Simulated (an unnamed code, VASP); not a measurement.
# HfTe2 (1T-HfTe2 bilayer, AA): VASP beside the unnamed code

Aim: how closely do two programs agree when they are given the same cell, functional and k mesh? Of the first pair: The structure shown is the start of the unnamed-code relaxation below; VASP solves that cell, so the two are compared at the walk's first step.

Main program and level: unnamed code; plane waves, with VASP 6.6.1 beside it; PBE with D4.

### Step 1. Set-up

The cell holds 6 atoms: 4 Te and 2 Hf. Cell: a = 3.970 Å, b = 3.970 Å, c = 52.786 Å, α = 90.0°, β = 90.0°, γ = 120.0°. Vacuum lies along c.

### Step 2. The unnamed code: relaxation, PBE with D4

The unnamed code runs on its default PAW (the set named soft_2) files.

The two programs are compared at the cell with which this relaxation starts, whose forces are those of its first step.

input.yaml reads:

```yaml
crystal:
  lattice:
    - [3.97, 0.0, 0.0]
    - [-1.985, 3.438120853, 0.0]
    - [0.0, 0.0, 52.7862946586]
  atoms:
    - { symbol: Te, position: [0.6666666667, 0.3333333333, 0.3968833224] }
    - { symbol: Hf, position: [0.0, 0.0, 0.4328126043] }
    - { symbol: Te, position: [0.3333333333, 0.6666666667, 0.4687418863] }
    - { symbol: Te, position: [0.6666666667, 0.3333333333, 0.5312581137] }
    - { symbol: Hf, position: [0.0, 0.0, 0.5671873957] }
    - { symbol: Te, position: [0.3333333333, 0.6666666667, 0.6031166776] }
  periodic: [true, true, false]
kpoints:
  mp_grid: { grid: [12, 12, 1] }
hamiltonian:
  xc: pbe
  dispersion: d4
scf:
  occupations: { method: fermi_dirac, width: 0.05 }
  convergence: { dr2_threshold: 1.0e-09 }
relax:
  f_tol: 0.004
  max_steps: 90
  cell: {}
output:
  write_potential: true
  write_density: true
  volumetric_format: npy
```

Launch:

```sh
> dft run input.yaml --threads 4 --pin off --max-ram 6144MiB --backend cpu --events-out ev --progress --plain --runs-dir out
```

Numbers of over 12 decimals in the logs are rounded to 6 here.

The program printed:

```text
Warning: relax.cell: scf.convergence.dr2_threshold = 1e-9 eV is looser than the 1.37539819238e-10 eV advised for a relaxation that steers and ends on the stress (1e-10 eV for each atom of the cell: 6, times the square of relax.cell.stress_2d_tol = 0.05 N/m over 20.9 Å (the atoms' height at the walk's start and 5 Å past either face), 2.394e-2 GPa, over a crystal's default 0.05). What an SCF threshold leaves in a stress goes as its square root, and in the free energy as the threshold itself, and one threshold admits the most on a small cell: [figures from the program's tests cut] Set scf.convergence.dr2_threshold to 1.37539819238e-10 eV or tighter. [rest of the remark cut]
Engine: dft, x86_64-unknown-linux-gnu
Pseudopotentials: kind: paw
Pseudopotential: Te, paw, valence charge 16, recommended cutoff 420 eV (normal), Te.paw
Pseudopotential: Hf, paw, valence charge 26, recommended cutoff 420 eV (normal), Hf.paw
Functional definition: PBE
  parameter kappa = 0.804
  parameter beta = 0.066725
  exchange = pbe_x(kappa = kappa, mu = beta*pi^2/3)
  correlation = pbe_c(beta = beta)
Crystal: 6 atoms, lattice volume = 720.498 Å³
Basis set: ecut = 420 eV, 14241 PW (Γ), exchange–correlation on 54×54×720 points (8 copies of the dense FFT grid, shifted against one another)
Bands: 70, of which v1, the nominal top of the filled ones, is band 58 counted from 1 (57 counted from 0)
Symmetry: 12 space group operations
Space group: P-3m1 (ITA 164), of the structure as read, at distance tolerance 9.0e-5 Å
k-points: 19 of 144
Non-local potential: Te, projectors of the file, l = 0: 2, l = 1: 2, l = 2: 2, l = 3: 2
Non-local potential: Hf, projectors of the file, l = 0: 3, l = 1: 2, l = 2: 2, l = 3: 3
PAW form: soft (Blöchl's): semilocal exchange-correlation on the pseudo side does not see the compensation charge
PAW one-centre angular grid: Te, 590 points (default); XC on 64 Gauss nodes
PAW one-centre angular grid: Hf, 590 points (default); XC on 64 Gauss nodes
Initial density: superposition of atomic densities (neutral atoms: chi_scale 0, normalization atom), corrected by the library's trained network
Initial wavefunctions: pseudopotential atomic-orbital guess
Functional: x = pbe(κ = 0.804, μ = 0.219515), c = pbe(β = 0.066725)
SCF iter   1: F=—  HF=-59369.096986 eV  |F-HF|=—  |Δ(HF+E_count)|=         —  Δρ=8.26e-4  dr2=1.23e-2  ethr=1.77e-3  ⟨swp⟩=11.4  Hψ=6677  notcnv=0  defer=22
preconditioner: auto → LDOS  [metal: Δε(μ)=0.042 eV  Ē_g=11.233 eV  σ=0.050 eV  W_gap=0.21  n_scr=122 (ndim 8)  ℏωp=10.7 eV  f_vac=0.724  D(μ)=1.73/eV (n_scr^D=10)  β→1.0]
SCF iter   2: F=—  HF=-59369.106467 eV  |F-HF|=—  |Δ(HF+E_count)|=   9.48e-3  Δρ=8.94e-4  dr2=3.81e-2  ethr=1.06e-5  ⟨swp⟩=4.0  Hψ=3505  notcnv=0  defer=75
SCF iter   3: F=—  HF=-59369.100702 eV  |F-HF|=—  |Δ(HF+E_count)|=   5.77e-3  Δρ=1.97e-4  dr2=1.23e-3  ethr=1.06e-5  ⟨swp⟩=3.0  Hψ=2507  notcnv=0  defer=75
SCF iter   4: F=—  HF=-59369.100574 eV  |F-HF|=—  |Δ(HF+E_count)|=   1.28e-4  Δρ=6.57e-5  dr2=3.74e-5  ethr=1.06e-6  ⟨swp⟩=3.0  Hψ=2033  notcnv=0  defer=75
SCF iter   5: F=—  HF=-59369.100556 eV  |F-HF|=—  |Δ(HF+E_count)|=   1.78e-5  Δρ=1.82e-5  dr2=8.37e-6  ethr=3.22e-8  ⟨swp⟩=3.5  Hψ=2781  notcnv=0  defer=75
SCF iter   6: F=—  HF=-59369.100610 eV  |F-HF|=—  |Δ(HF+E_count)|=   5.41e-5  Δρ=5.97e-6  dr2=6.53e-7  ethr=7.21e-9  ⟨swp⟩=3.1  Hψ=2651  notcnv=0  defer=75
SCF iter   7: F=—  HF=-59369.100610 eV  |F-HF|=—  |Δ(HF+E_count)|=   2.80e-8  Δρ=2.21e-6  dr2=8.47e-8  ethr=5.63e-10  ⟨swp⟩=3.1  Hψ=2596  notcnv=0  defer=75
SCF iter   8: F=—  HF=-59369.100610 eV  |F-HF|=—  |Δ(HF+E_count)|=   1.24e-7  Δρ=5.75e-7  dr2=3.06e-9  ethr=7.30e-11  ⟨swp⟩=3.1  Hψ=2286  notcnv=0  defer=73
SCF iter   9: F=-59369.100610 eV  HF=-59369.100610 eV  |F-HF|=6.56e-9  |Δ(HF+E_count)|=   1.57e-8  Δρ=2.26e-7  dr2=7.29e-10  ethr=1.00e-12  ⟨swp⟩=11.8  Hψ=9536  notcnv=0
SCF 1 converged in 9 iterations: F = -59369.100610 eV  dr2 = 7.29e-10
  greatest PAW one-centre occupation: 0.998 electrons in one spin orbital (limit 2), on the Hf atom at site 4 (counted from 0), in its partial waves of l = 3
relax step   1: F+E_penalty+E_count = -59369.10061024 eV  Δ(F+E_penalty+E_count) = +0.000e0 eV  max|allowed force component| = 1.101e0 eV/Å  Δτ_max = 0.0000 Å  P = -5.976 N/m  Ω = 720.498 Å³  fix = [c, alpha, beta]  reactions: c -0.000 N/m  (9 SCF iters, accepted)
Crystal: 6 atoms, lattice volume = 708.830 Å³
[...]
SCF iter   3: F=—  HF=-59369.446250 eV  |F-HF|=—  |Δ(HF+E_count)|=   1.95e-6  Δρ=4.63e-6  dr2=2.82e-7  ethr=2.10e-10  ⟨swp⟩=3.4  Hψ=3115  notcnv=0
SCF iter   4: F=—  HF=-59369.446250 eV  |F-HF|=—  |Δ(HF+E_count)|=   5.76e-8  Δρ=8.83e-7  dr2=2.02e-8  ethr=2.10e-10  ⟨swp⟩=3.0  Hψ=2994  notcnv=0
SCF iter   5: F=-59369.446250 eV  HF=-59369.446250 eV  |F-HF|=6.69e-10  |Δ(HF+E_count)|=   1.53e-9  Δρ=2.54e-7  dr2=5.21e-10  ethr=1.00e-12  ⟨swp⟩=15.6  Hψ=12271  notcnv=0
SCF 8 converged in 5 iterations: F = -59369.446250 eV  dr2 = 5.21e-10
relax step   8: F+E_penalty+E_count = -59369.44624993 eV  Δ(F+E_penalty+E_count) = +1.029e-3 eV  max|allowed force component| = 9.114e-4 eV/Å  Δτ_max = 0.0000 Å  P = +0.009 N/m  Ω = 698.695 Å³  fix = [c, alpha, beta]  reactions: c +0.000 N/m  stress off target by 9.12e-3 N/m on what of the cell is left free  SCF on the basis re-selected at this cell (its energy is not comparable with the rows above)  (5 SCF iters)
basis re-selected at this cell: Δ(F+E_penalty+E_count) = +1.029e-3 eV, ΔP = +0.002 N/m vs the last step (what re-selecting the basis moved, of the pressure what is left beyond the Pulay correction that the steps carried, after the strain that the cell walked since its last selection, with what the two solves' SCF thresholds leave and, on support functions, any second-order correction that the steps lacked; it is no m [...]
WARN: The output density's exchange-correlation potential varies sharply where the density is thin. Do not read a vacuum level from v_tot or v_xc, or from such a field of the output density. On a cell that repeats whose density bears no net charge and no dipole along the vacuum's axis use v_es (v_loc + v_h of the components); under efield.dipole_correction with no amplitude use v_es + v_field, which holds any externa [...]
SCF converged after 5 iterations
Free energy (F): -59369.446250 eV
Harris-Foulkes:  -59369.446250 eV  (|F-HF|=6.69e-10)
Internal energy: -59369.433394 eV  (E = F + TS)
E sigma→0 (E₀):  -59369.439822 eV
Entropy (-TS):   -0.012856 eV (-2.143 meV/atom)
Fermi energy:    -4.741411 eV
--- Per-component energies (eV) ---
  E_band       = -3142.330629
  E_kinetic    = 1564.836337
  E_local      = -849412.391861  (includes V_loc(G=0)·N_el)
  E_nonlocal   = -3728.924647
  E_hartree    = 424025.973463
  E_xc         = -1096.124478
  E_vxc        = -947.603875  (∫ρ·V_xc dr)
  E_paw        = -32503.350572  (= ΣΔE_a)
  E_vpaw       = 1329.816782  (= ΣTr[D̂ρ^β])
  E_aug_tail   = -0.000810  (compensation charges beyond the density's cutoff)
  E_ewald      = 401782.560526
  E_disp       = -2.011353  (pairwise vdW)
  E_smearing   = -0.012856  (= −TS)
  E_closure    = 0.000000  (closes the sum)
  Σ components = -59369.446250   (vs F -59369.446250, Δ=0.00e0)
--- Forces (eV/Å), atoms counted from 1 ---
  atom   1  Te     0.00000000    -0.00000000    -0.00007538
  atom   2  Hf    -0.00000000     0.00000000    -0.00027433
  atom   3  Te    -0.00000000     0.00000000     0.00091145
  atom   4  Te    -0.00000000    -0.00000000    -0.00091145
  atom   5  Hf     0.00000000    -0.00000000     0.00027433
  atom   6  Te     0.00000000     0.00000000     0.00007538
  max |Σ_I F_I| component: 2.31e-18 eV/Å
--- 2D stress c σ (N/m, compression-positive) ---
        0.009116      -0.000000       0.000000
        0.000000       0.009116       0.000000
        0.000000       0.000000       0.000000
  P = ½ c Tr σ = 0.0091 N/m
--- Band table (eV; the first three rows and the last of 19) ---
  k-point 0: bands = [... 54 lower, -4.3864, -4.3864, -4.2337, -4.2337, -3.8823, -3.7572, -3.7572, -3.7431, ... 8 higher]
  k-point 1: bands = [... 54 lower, -5.1686, -5.0591, -4.7746, -4.6295, -3.8881, -3.7387, -3.3940, -3.3781, ... 8 higher]
  k-point 2: bands = [... 54 lower, -6.0746, -5.3623, -5.2729, -5.1159, -4.0850, -3.9609, -3.0941, -2.9265, ... 8 higher]
  k-point 18: bands = [... 54 lower, -7.1055, -7.1055, -6.8422, -6.8422, -3.0995, -3.0376, -2.8428, -2.8428, ... 8 higher]
  the weakly bound empty levels are not read free of the cell's end (no_gap_told)
--- Relaxed structure (7 steps of the walk, 6 accepted, 1 SCFs on fresh bases) ---
  F+E_penalty+E_count = -59369.44624993 eV   max|allowed force component| = 9.114e-4 eV/Å   (the final SCF, on the basis selected at the relaxed cell)
  cell:  # Å, volume = 698.6954 Å³
    - [3.909471, 0, 0]
    - [-1.954736, 3.385701, 0]
    - [0, 0, 52.7862946586]
  atoms:
    - { symbol: Te, position: [0.666667, 0.333333, 0.402978] }
    - { symbol: Hf, position: [4.065483131385065e-18, 0, 0.436944] }
    - { symbol: Te, position: [0.333333, 0.666667, 0.470751] }
    - { symbol: Te, position: [0.666667, 0.333333, 0.529249] }
    - { symbol: Hf, position: [-4.065483131385064e-18, 0, 0.563056] }
    - { symbol: Te, position: [0.333333, 0.666667, 0.597022] }
```

It took 71 s on 4 threads of Intel Xeon Platinum 8559C (Emerald Rapids), shared host; peak memory 1.9 GiB.

### Step 3. VASP: single point, PBE with D4, start cell, pair 1

The same cell, functional, mesh and smearing now go to VASP, with its own data sets.

Lines of VASP's logs that name or quote its potential files are left out.

INCAR reads:

```
SYSTEM = HfTe2
PREC = Accurate
ENCUT = 400
EDIFF = 1E-06
NELM = 120
ISMEAR = -1
SIGMA = 0.05
LREAL = .FALSE.
ALGO = Normal
GGA = PE
IVDW = 13
NBANDS = 28
LASPH = .TRUE.
LORBIT = 11
LWAVE = .FALSE.
LCHARG = .FALSE.
ISIF = 2
LDIPOL = .TRUE.
IDIPOL = 3
DIPOL = 0.5 0.5 0.5
LVHAR = .TRUE.
GGA_COMPAT = .FALSE.
NELMDL = -8
KPAR = 2
```

POSCAR reads:

```
HfTe2
1.0
    3.9700000000      0.0000000000      0.0000000000
   -1.9850000000      3.4381210000      0.0000000000
    0.0000000000      0.0000000000     52.7862950000
Te Hf
4 2
Direct
    0.6666666667      0.3333333333      0.3968833198
    0.3333333333      0.6666666667      0.4687418865
    0.6666666667      0.3333333333      0.5312581135
    0.3333333333      0.6666666667      0.6031166802
    0.0000000000      0.0000000000      0.4328126079
    0.0000000000      0.0000000000      0.5671873921
```

KPOINTS reads:

```
Automatic mesh
0
Gamma
12 12 1
0 0 0
```

Potentials, in the order of the species: Te and Hf_pv (PBE family, release 64).

Launch:

```sh
> mpirun -np 2 vasp_std
```

The program printed:

```text
[banner, memory and clock lines left out]
running    2 mpi-ranks, on    1 nodes
 distrk:  each k-point on    1 cores,    2 groups
 distr:  one band on    1 cores,    1 groups

 POSCAR found type information on POSCAR TeHf
 POSCAR found :  2 types and       6 ions
 LDA part: xc-table for (Slater+PW92), standard interpolation
|                                                                             |
|           W    W    AA    RRRRR   N    N  II  N    N   GGGG   !!!           |
|           W    W   A  A   R    R  NN   N  II  NN   N  G    G  !!!           |
|           W    W  A    A  R    R  N N  N  II  N N  N  G       !!!           |
|           W WW W  AAAAAA  RRRRR   N  N N  II  N  N N  G  GGG   !            |
|           WW  WW  A    A  R   R   N   NN  II  N   NN  G    G                |
|           W    W  A    A  R    R  N    N  II  N    N   GGGG   !!!           |
|                                                                             |
|     One of the lattice vectors is very long (>50 A), but AMIN is rather     |
|     large. This can spoil convergence since charge sloshing might occur     |
|     along the long lattice vector. If problems with convergence are         |
|     observed, try to decrease AMIN to a smaller value (e.g. 0.01).          |
|     Note: This warning only applies if the self-consistency cycle is        |
|     used.                                                                   |
|                                                                             |

 POSCAR, INCAR and KPOINTS ok, starting setup
 FFT: planning ... GRIDC
 FFT: planning ... GRID_SOFT
 FFT: planning ... GRID
 WAVECAR not read
 entering main loop
       N       E                     dE             d eps       ncg     rms          rms(c)
DAV:   1     0.230432480458E+03    0.23043E+03   -0.15344E+04  1368   0.902E+02
DAV:   2    -0.128397346213E+02   -0.24327E+03   -0.23903E+03  1512   0.181E+02
DAV:   3    -0.385298604695E+02   -0.25690E+02   -0.25562E+02  1348   0.586E+01
DAV:   4    -0.393976422909E+02   -0.86778E+00   -0.86262E+00  1632   0.122E+01
DAV:   5    -0.394135829309E+02   -0.15941E-01   -0.15917E-01  1688   0.168E+00
DAV:   6    -0.394138861379E+02   -0.30321E-03   -0.30315E-03  1652   0.204E-01
DAV:   7    -0.394138934690E+02   -0.73311E-05   -0.73309E-05  1704   0.335E-02
DAV:   8    -0.394138936448E+02   -0.17585E-06   -0.17530E-06  1180   0.461E-03    0.516E+01
DAV:   9    -0.373152509886E+02    0.20986E+01   -0.94614E+00  1176   0.100E+01    0.376E+01
DAV:  10    -0.374821889266E+02   -0.16694E+00   -0.65733E+00  1148   0.974E+00    0.134E+01
DAV:  11    -0.371112332279E+02    0.37096E+00   -0.12774E+00  1180   0.428E+00    0.210E+00
DAV:  12    -0.371066866716E+02    0.45466E-02   -0.36644E-01  1424   0.185E+00    0.212E+00
DAV:  13    -0.370975433233E+02    0.91433E-02   -0.83395E-02  1236   0.107E+00    0.103E+00
DAV:  14    -0.370986945574E+02   -0.11512E-02   -0.10403E-02  1308   0.401E-01    0.472E-01
[...]
DAV:  24    -0.370981634248E+02   -0.47123E-05   -0.41182E-07   736   0.272E-03    0.240E-02
DAV:  25    -0.370981897014E+02   -0.26277E-04   -0.20894E-06   888   0.529E-03    0.562E-03
DAV:  26    -0.370981943989E+02   -0.46975E-05   -0.39224E-07   620   0.286E-03    0.773E-03
DAV:  27    -0.370981995106E+02   -0.51117E-05   -0.17474E-07   624   0.170E-03    0.628E-03
DAV:  28    -0.370982083811E+02   -0.88705E-05   -0.17790E-07   696   0.133E-03    0.391E-03
DAV:  29    -0.370982104790E+02   -0.20979E-05   -0.56461E-08   588   0.820E-04    0.289E-03
DAV:  30    -0.370982117032E+02   -0.12242E-05   -0.26662E-08   564   0.719E-04    0.123E-03
DAV:  31    -0.370982122547E+02   -0.55158E-06   -0.16292E-08   568   0.521E-04
   1 F= -.38954248E+02 E0= -.38947369E+02  d E =-.137569E-01
```

[end of part 1 of 2]

[Lines on the potential files, build, host, timing and source positions are cut from VASP's logs without a mark.]

[Logs are printed without paths, hosts, clocks, repeated set-up lines and the standing remarks that a program may print on its own settings, such as how far it seeks lower states.]

[Hosts, paths, dates, database ids (printed as entryN), source tags and the programs' standing remarks are cut or masked in the printed files.]

[VASP runs that did not converge can be left out without a line of their own.]
